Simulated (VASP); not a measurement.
Calculation: PBE GGA, VASP's PBE PAW potentials (set 64) (plane waves; VASP 6.6.1).

VASP ran on this input.

File POSCAR:
```
Te
1
    4.7804600000     0.0000000000     0.0000000000
   -2.3902300000     4.1400000000     0.0000000000
    0.0000000000     0.0000000000    13.0201580000
Te
4
Direct
  0.0000000000   0.0000000000   0.2500000000
  0.0000000000   0.0000000000   0.7500000000
  0.3333330000   0.6666670000   0.2500000000
  0.6666670000   0.3333330000   0.7500000000
```

KPOINTS:
```
K-points
0
G
  5 5 2
0 0 0
```

INCAR:
```
! general
SYSTEM =Te
PREC   =Accurate
ENCUT  =400
LREAL  =F
LASPH  =T

! electronic loop
EDIFF  =1E-8
NELM   =100
ALGO   =Normal
LMAXMIX=4

! smearing
ISMEAR =0
SIGMA  =0.05

! functional
GGA    =PE

! ions
ISIF   =2

! output
LWAVE  =F
LCHARG =F
```

POTCAR, in this order: Te (PBE.64 set). Program: vasp_std.

The run wrote:

### OSZICAR
```
       N       E                     dE             d eps       ncg     rms          rms(c)
DAV:   1     0.122418607997E+03    0.12242E+03   -0.70734E+03   320   0.907E+02
DAV:   2     0.427057553592E+00   -0.12199E+03   -0.12104E+03   472   0.154E+02
DAV:   3    -0.989334178606E+01   -0.10320E+02   -0.10271E+02   424   0.528E+01
DAV:   4    -0.101853376776E+02   -0.29200E+00   -0.28827E+00   472   0.998E+00
DAV:   5    -0.101889454347E+02   -0.36078E-02   -0.36045E-02   464   0.121E+00    0.166E+01
DAV:   6    -0.100153803281E+02    0.17357E+00   -0.55792E-01   352   0.184E+00    0.113E+01
DAV:   7    -0.100136569430E+02    0.17234E-02   -0.26730E-02   424   0.967E-01    0.129E+00
DAV:   8    -0.100114971761E+02    0.21598E-02   -0.28729E-03   352   0.287E-01    0.106E-01
DAV:   9    -0.100115949326E+02   -0.97756E-04   -0.87367E-04   408   0.145E-01    0.120E-01
DAV:  10    -0.100115035555E+02    0.91377E-04   -0.10560E-04   384   0.540E-02    0.534E-02
DAV:  11    -0.100114987255E+02    0.48300E-05   -0.34743E-05   376   0.311E-02    0.461E-02
DAV:  12    -0.100114978158E+02    0.90969E-06   -0.17422E-06   496   0.766E-03    0.179E-02
DAV:  13    -0.100114978946E+02   -0.78796E-07   -0.15628E-07   392   0.219E-03    0.148E-03
DAV:  14    -0.100114980462E+02   -0.15156E-06   -0.46759E-08   328   0.130E-03    0.487E-03
DAV:  15    -0.100114979898E+02    0.56409E-07   -0.12791E-08   208   0.605E-04    0.298E-03
DAV:  16    -0.100114979575E+02    0.32229E-07   -0.26261E-09   200   0.316E-04    0.154E-04
DAV:  17    -0.100114979559E+02    0.16807E-08   -0.41820E-10   184   0.153E-04
   1 F= -.10011498E+02 E0= -.10001868E+02  d E =-.192607E-01
```

File OUTCAR:
```
------------------------ aborting loop because EDIFF is reached ----------------------------------------
  FORCE on cell =-STRESS in cart. coord.  units (eV):
  Direction    XX          YY          ZZ          XY          YZ          ZX
  --------------------------------------------------------------------------------------
  Total       10.8071675     10.8071686     -0.0755576      0.0000000      0.0000000      0.0000000
  in kB       67.1948799     67.1948863     -0.4697887      0.0000000      0.0000000      0.0000000
  external PRESSURE =      44.6399925 kB  Pullay stress =       0.0000000 kB
  volume of cell :      257.68
      direct lattice vectors                 reciprocal lattice vectors
     4.780460000  0.000000000  0.000000000     0.209184890  0.120772947  0.000000000
    -2.390230000  4.140000000  0.000000000     0.000000000  0.241545894  0.000000000
     0.000000000  0.000000000 13.020158000     0.000000000  0.000000000  0.076803983
 POSITION                                       TOTAL-FORCE (eV/Angst)
 -----------------------------------------------------------------------------------
      0.00000      0.00000      3.25504         0.000000     -0.000000      0.000000
      0.00000      0.00000      9.76512         0.000000      0.000000      0.000000
     -0.00000      2.76000      3.25504         0.000000     -0.000000      0.000000
      2.39023      1.38000      9.76512        -0.000000      0.000000     -0.000000
 -----------------------------------------------------------------------------------
    total drift:                                0.000000     -0.000000      0.000000
  FREE ENERGIE OF THE ION-ELECTRON SYSTEM (eV)
  ---------------------------------------------------
  free  energy   TOTEN  =       -10.0114979559 eV

  energy  without entropy=       -9.9922372519  energy(sigma->0) =      -10.00186760
```
(Selected blocks of OUTCAR.)

The layers lie far apart, and the stress and pressure refer to the whole cell volume.

The crystal is hypothetical: tellurium set in the graphite structure, with two flat honeycomb layers per cell, evenly spaced along c. Real tellurium consists of helical chains. The ions were held fixed by symmetry, so the zero forces don't show that the structure is stable.
